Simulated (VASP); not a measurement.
A run of VASP 6.6.1 is set up as follows.

File INCAR:

```
SYSTEM = NiTeS
  ALGO = Fast
  DIPOL = 0.5 0.5 0.500
  EDIFF = 1E-6
  ENCUT = 520
  GGA = PE
  IDIPOL = 3
  ISIF = 2
  ISMEAR = 0
  IVDW = 12
  LASPH = .TRUE.
  LCHARG = .TRUE.
  LDIPOL = .TRUE.
  LELF = .TRUE.
  LREAL = .FALSE.
  LVACPOTAV = .TRUE.
  LVHAR = .TRUE.
  LWAVE = .FALSE.
  NBANDS = 18
  NELM = 60
  PREC = Accurate
  SIGMA = 0.1
```

File KPOINTS:

```
k-points
0
G
  15 15 1
  0 0 0
```

File POSCAR:

```
NiTeS
1.0
    3.4642021549      0.0000000000      0.0000000000
   -1.7321010775      3.0000870700      0.0000000000
    0.0000000000      0.0000000000     32.0000000000
Ni S Te
1 1 1
Direct
    0.0000000000      0.0000000000      0.5050459821
    0.3333333333      0.6666666667      0.5392107493
    0.6666666667      0.3333333333      0.4557432686
```

Potentials or basis: VASP PAW PBE potentials, release 64 (Ni, S, Te).

Launch:

```sh
$ cat potpaw_PBE.64/Ni/POTCAR potpaw_PBE.64/S/POTCAR potpaw_PBE.64/Te/POTCAR > POTCAR
$ mpirun -np 1 vasp_std > vasp.out
```

Predict the band gap on the k mesh.

none (metal or under the smearing width).

What does it give for the dispersion energy per atom?

-0.288 eV.

What does it give for the work function of the upper face?

5.84 eV.

Forces in eV/Å, atoms in the order of the input:
```
Ni   0.000  0.000  0.020
S    0.000  0.000 -0.019
Te   0.000  0.000 -0.001
```

Caveat: the run has no spin polarisation. With open d or f shells a metallic result of PBE can be an artefact of self-interaction; +U or a hybrid may open a gap.

Cost: the PBE+D3(BJ) single point behind this (3 atoms in its input) took 2.9 min (wall time) on one MPI rank of Intel Xeon 6975P-C (Granite Rapids). The host was shared, so the time is rough.
